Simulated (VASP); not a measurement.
Input:

```yaml
crystal:
  lattice:
    - [3.85421, 0.00000, 0.00000]
    - [-1.92711, 3.33784, 0.00000]
    - [0.00000, 0.00000, 6.36187]
  atoms:
    - { symbol: Si, position: [0.33333, 0.66667, 0.06291] }
    - { symbol: Si, position: [0.66667, 0.33333, 0.93709] }
    - { symbol: Si, position: [0.66667, 0.33333, 0.56291] }
    - { symbol: Si, position: [0.33333, 0.66667, 0.43709] }
```

Method: PBE GGA, VASP's PBE PAW potentials (set 64) (plane waves; VASP). Run with 400 eV cut-off, Gaussian smearing of 0.050 eV, potentials Si.

Question: Give the energies of bands 3 to 11 at the high-symmetry points, in eV from the valence-band maximum.

Answer: 
| band | Γ | M | K | A | L | H |
|---|---|---|---|---|---|---|
| 3 | -7.12 | -7.57 | -6.54 | -4.18 | -7.18 | -7.35 |
| 4 | -1.50 | -5.92 | -6.54 | -4.18 | -7.18 | -7.35 |
| 5 | -1.50 | -4.58 | -5.08 | -0.91 | -2.41 | -4.39 |
| 6 | -0.33 | -3.00 | -3.51 | -0.91 | -2.41 | -4.39 |
| 7 | 0.00 | -2.92 | -3.51 | -0.91 | -2.38 | -1.95 |
| 8 | 0.00 | -1.41 | -3.26 | -0.91 | -2.38 | -1.95 |
| 9 | 0.98 | 0.45 | 0.90 | 1.75 | 0.93 | 1.57 |
| 10 | 2.01 | 2.33 | 5.32 | 1.75 | 0.93 | 1.57 |
| 11 | 2.01 | 3.02 | 5.37 | 2.98 | 1.70 | 3.64 |

The gap is indirect, 0.45 eV, from the valence maximum at Γ to the conduction minimum at M.

The structure comes from a computed database's Si entry (P6_3/mmc); how it stands against other phases isn't given here. It was relaxed first.
